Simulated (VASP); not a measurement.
Method: revTPSS meta-GGA, VASP's PBE PAW potentials (set 64) (plane waves; VASP).

The input files of a VASP run:

INCAR:
```
SYSTEM = AlB2
PREC = Accurate
ENCUT = 520
EDIFF = 1E-6
NELM = 100
ALGO = Normal
LREAL = .FALSE.
LASPH = .TRUE.
ISMEAR = 1
SIGMA = 0.1
METAGGA = RTPSS
LMIXTAU = .TRUE.
LWAVE = .FALSE.
LCHARG = .FALSE.
IBRION = 2
ISIF = 3
NSW = 60
EDIFFG = -0.02
```

File KPOINTS:
```
Automatic mesh
0
Gamma
11 11 8
0 0 0
```

**POSCAR**
```
AlB2
1.0
  1.4970540774  -2.5929732658   0.0000000000
  1.4970540774   2.5929732658   0.0000000000
  0.0000000000   0.0000000000   3.2763819322
Al B
1 2
Cart
  0.0000000000   0.0000000000   0.0000000000
  1.4970540774   0.8643261506   1.6381909661
  1.4970540774  -0.8643261506   1.6381909661
```

POTCAR, in this order: Al B (PBE.64 set). Program: vasp_std.

Q: Estimate the energy per atom (σ→0), volume per atom, band gap (on the k-mesh).

A: 
```json
{
  "energy per atom (σ→0)": "-7.075 eV/atom",
  "band gap (on the k-mesh)": "none (metal, semimetal or under 0.01 eV)",
  "volume_per_atom": "8.47 Å^3/atom"
}
```

OSZICAR:
```
...
DAV:   7    -0.212251355144E+02   -0.52746E-06   -0.30757E-07   736   0.437E-03
   2 F= -.21225136E+02 E0= -.21224967E+02  d E =-.387884E-03
       N       E                     dE             d eps       ncg     rms          rms(c)
DAV:   1    -0.212252103291E+02   -0.75342E-04   -0.10480E-03  1768   0.285E-01    0.215E-02
DAV:   2    -0.212251869757E+02    0.23353E-04   -0.51939E-05  1648   0.514E-02    0.109E-02
DAV:   3    -0.212251848168E+02    0.21589E-05   -0.22248E-05  1552   0.300E-02    0.319E-03
DAV:   4    -0.212251841971E+02    0.61972E-06   -0.13622E-06  1048   0.975E-03
   3 F= -.21225184E+02 E0= -.21225000E+02  d E =-.436567E-03
```

The compound is AlB2 in the AlB2 type structure. This run relaxes it. Symmetry was kept, so distortions that lower it aren't found. The start is the result of an earlier pass. The electron count is odd and the run is not spin-polarised, which forces a metal.
